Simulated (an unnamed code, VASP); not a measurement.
# Cross-check of TePtS between VASP and the unnamed code, part 3 of 3

Aim: how closely do two programs agree when they are given the same cell, functional and k mesh? The cell is taken from a series of runs on this material, whose earlier steps may have relaxed, scaled, displaced or heated it; both programs get it as it stands.

VASP 6.6.1 and the unnamed code.

So far: Starting point; the unnamed code: zone-centre phonons, PBE, pair 1; VASP: zone-centre phonons, PBE, pair 1; Differences.

## Step 5: VASP: zone-centre phonons, PBE, pair 2

Level of this step: PBE; plane waves and PAW (Pt, S, Te) (VASP).

Second derivatives magnify differences that forces hide, and they need a tight electronic threshold.

Contents of INCAR:

```
SYSTEM = TePtS
PREC = Accurate
ENCUT = 500
EDIFF = 1E-08
NELM = 120
ISMEAR = 0
SIGMA = 0.01
LREAL = .FALSE.
ALGO = Normal
GGA = PE
NBANDS = 17
LASPH = .TRUE.
LORBIT = 11
LWAVE = .FALSE.
LCHARG = .FALSE.
ISIF = 2
IBRION = 8
GGA_COMPAT = .FALSE.
EFERMI = MIDGAP
NELMDL = -8
KPAR = 2
```

Contents of POSCAR:

```
TePtS
1.0
    3.7344843318      0.0000000000      0.0000000000
   -1.8672421659      3.2341583014      0.0000000000
    0.0000000000      0.0000000000     30.0000000000
Pt S Te
1 1 1
Direct
    0.0000000000      0.0000000000      0.3352265620
    0.3333333333      0.6666666667      0.3759096387
    0.6666666667      0.3333333333      0.2855304659
```

Contents of KPOINTS:

```
Automatic mesh
0
Gamma
9 9 1
0 0 0
```

PAW data sets: Pt, S and Te (PBE family, release 64).

On the command line:

```console
$ mpirun -np 2 vasp_std
```

Numbers of over 12 decimals in the logs are rounded to 6 here.

Output:

```text
[... set-up lines as in an earlier step ...]
 entering main loop
       N       E                     dE             d eps       ncg     rms          rms(c)
DAV:   1     0.167616032828E+03    0.16762E+03   -0.64600E+03   408   0.868E+02
DAV:   2     0.497222270712E+01   -0.16264E+03   -0.15323E+03   670   0.154E+02
DAV:   3    -0.148512722003E+02   -0.19823E+02   -0.19692E+02   515   0.676E+01
DAV:   4    -0.152176609073E+02   -0.36639E+00   -0.36577E+00   565   0.111E+01
[...]
DAV:  31    -0.141780541070E+02   -0.27173E-07    0.10929E-10   360   0.457E-05    0.407E-05
DAV:  32    -0.141780541213E+02   -0.14257E-07    0.22092E-10   401   0.252E-05    0.253E-05
DAV:  33    -0.141780541228E+02   -0.15002E-08    0.26497E-10   455   0.905E-06
   1 F= -.14178054E+02 E0= -.14178054E+02  d E =0.000000E+00
 Linear response reoptimize wavefunctions to high precision
DAV:   1    -0.141780541288E+02   -0.60124E-08    0.25119E-10   349   0.127E-05
DAV:   2    -0.141780541288E+02   -0.52751E-10    0.27140E-10   472   0.257E-06
 Linear response DOF=           6
 Linear response progress:
[...]
RMM:   9    -0.395324096913E-01    0.71821E-07   -0.31230E-08  2522   0.118E-04    0.890E-05
RMM:  10    -0.395323869360E-01    0.22755E-07   -0.22800E-08  2532   0.591E-05    0.250E-05
RMM:  11    -0.395323923559E-01   -0.54200E-08   -0.14799E-08  2565   0.264E-05    0.711E-06
 first order change of Fermi-energy  -0.31963E+00
 force on displaced ion       3 direction 1 :  -8.507  -0.000  -0.000
 Linear response progress:
  Degree of freedom:   6/  6
       N       E                     dE             d eps       ncg     rms          rms(c)
RMM:   1    -0.803363679520E-01   -0.80336E-01    0.28047E-02   940   0.104E+00
RMM:   2    -0.796133756551E-01    0.72299E-03   -0.14241E-03   671   0.214E-01    0.145E-01
RMM:   3    -0.794261757073E-01    0.18720E-03   -0.17686E-04   721   0.688E-02    0.964E-02
RMM:   4    -0.793692958727E-01    0.56880E-04   -0.15597E-04   741   0.546E-02    0.472E-02
[...]
RMM:  19    -0.793530622579E-01   -0.14622E-07    0.52476E-08   777   0.292E-05    0.363E-06
RMM:  20    -0.793530731308E-01   -0.10873E-07   -0.44810E-09   732   0.174E-05    0.122E-06
RMM:  21    -0.793530752905E-01   -0.21597E-08    0.26649E-08   726   0.149E-05    0.140E-06
 first order change of Fermi-energy   0.70813E-01
 force on displaced ion       3 direction 3 :  -0.000   0.000  -9.485
 Linear response finished
```

From OUTCAR (step 5):

```text
  Total        1.1585501      1.1585501     -0.1091169      0.0000000      0.0000000      0.0000000
  in kB        5.1228569      5.1228569     -0.4824913      0.0000000      0.0000000      0.0000000
  external PRESSURE =       3.2544075 kB  Pullay stress =       0.0000000 kB

 POSITION                                       TOTAL-FORCE (eV/Angst)
 -----------------------------------------------------------------------------------
      0.00000      0.00000     10.05680        -0.000000     -0.000000     -0.001243
     -0.00000      2.15611     11.27729         0.000000      0.000000     -0.030473
      1.86724      1.07805      8.56591        -0.000000      0.000000      0.031715
 -----------------------------------------------------------------------------------
    total drift:                               -0.000000      0.000000      0.000074

[... 1 part as in an earlier step ...]

[... 1 further part left out ...]
```

## Step 6: unnamed code: zone-centre phonons, PBE, pair 2

The same cell, functional and mesh now go to the unnamed code, which takes its cutoff from its data sets.

The cell is taken from a series of runs on this material, whose earlier steps may have relaxed, scaled, displaced or heated it; both programs get it as it stands.

Contents of input.yaml:

```yaml
crystal:
  lattice:
    - [3.7344843318, 0.0, 0.0]
    - [-1.8672421659, 3.2341583014, 0.0]
    - [0.0, 0.0, 30.0]
  atoms:
    - { symbol: Pt, position: [0.0, 0.0, 0.335226562] }
    - { symbol: S, position: [0.3333333333, 0.6666666667, 0.3759096387] }
    - { symbol: Te, position: [0.6666666667, 0.3333333333, 0.2855304659] }
  periodic: [true, true, false]
kpoints:
  mp_grid: { grid: [9, 9, 1] }
hamiltonian:
  xc: pbe
  pseudopotentials: { kind: paw, paw: { folder: soft_1 } }
scf:
  occupations: { method: fixed }
output:
  eigenvalues: true
phonons:
  method: dfpt
```

On the command line:

```console
$ dft run input.yaml --threads 4 --pin off --max-ram 16384MiB --backend cpu --events-out ev --progress --plain --runs-dir out
```

Output:

```text
[...]
Crystal: 3 atoms, lattice volume = 362.337 Å³
Basis set: ecut = 420 eV, 7121 PW (Γ), exchange–correlation on 50×50×432 points (8 copies of the dense FFT grid, shifted against one another)
Bands: 24, of which v1, the nominal top of the filled ones, is band 20 counted from 1 (19 counted from 0)
Symmetry: 6 space group operations
k-points: 25 of 81 (irreducible under 2 space group operations, time reversal used)
[...]
k-point 2: bands = [... 16 lower, -7.8637, -6.3516, -5.7630, -5.6582, -4.3167, -3.0444, -0.6931, -0.1104]
  k-point 24: bands = [... 16 lower, -7.9045, -7.3130, -7.0248, -5.8724, -4.4178, -3.4706, -0.1631, 0.6072]
  ° read free of the cell's end (the report's vacuum.weakly_bound_levels)
[...]
ASR residual: 1.261e-4 → 0.000e0 eV/Å²; symmetrization residual: 9.723e-6 eV/Å²
  ASR residual per site (eV/Å²): 1.26e-4 4.78e-5 9.43e-5
  Γ frequencies (cm⁻¹): 0.00 0.00 0.00 167.39 167.39 177.26 254.11 254.11 293.34
[...]
[key lines of the parts left out:]
SCF converged after 15 iterations
Free energy (F): -20407.624285 eV
Fermi energy:    -5.444697 eV
```

Wall time 54 s (4 threads of Arm Neoverse V1, shared host); peak memory 1.2 GiB.

## Step 7: Comparison

What differs besides the data sets and the points named for the pairs above, as far as they apply: the data sets hold 40 valence electrons in the unnamed code (on its PAW soft_1 files) and 22 in VASP. Total energies have different zeros and are not compared.

Both answers:

| quantity | unnamed code | VASP | difference |
| --- | --- | --- | --- |
| optical mode 1 to 2 (cm⁻¹) | 167.4 | 166.9 | +0.29 % |
| optical mode 3 (cm⁻¹) | 177.3 | 177.3 | -0.02 % |
| optical mode 4 to 5 (cm⁻¹) | 254.1 | 253.0 | +0.43 % |
| optical mode 6 (cm⁻¹) | 293.3 | 292.9 | +0.14 % |

Modes are paired by rising frequency, not by their patterns, so a pair may set unlike modes beside each other; they are those without the splitting of longitudinal modes. Where the cell holds vacuum, a pressure given here is an average over it and none of the material.

## Step 8: What came out

```yaml
r_m_s_difference_of_the_optical_zone_centre_modes_each_program_s_sorted_by_frequency_zone_centre_phonons_pbe_pair_1: 0.67 cm⁻¹
r_m_s_difference_of_the_optical_zone_centre_modes_each_program_s_sorted_by_frequency_zone_centre_phonons_pbe_pair_2: 0.70 cm⁻¹
```

In words: The r.m.s. difference of the optical zone-centre modes, each program's sorted by frequency is 0.67 cm⁻¹ (zone-centre phonons, PBE, pair 1). The data sets hold unlike numbers of valence electrons (40 in the unnamed code and 22 in VASP), so part of the differences may come from the potentials. Such differences can come from data sets, numerical settings and the points named under the comparisons, not from the functional's error against experiment.

[Lines on the potential files, build, host, timing and source positions are cut from VASP's logs without a mark.]

[Logs are printed without paths, hosts, clocks, repeated set-up lines and the standing remarks that a program may print on its own settings, such as how far it seeks lower states.]

[Hosts, paths, dates, database ids (printed as entryN), source tags and the programs' standing remarks are cut or masked in the printed files.]

[VASP runs that did not converge can be left out without a line of their own.]
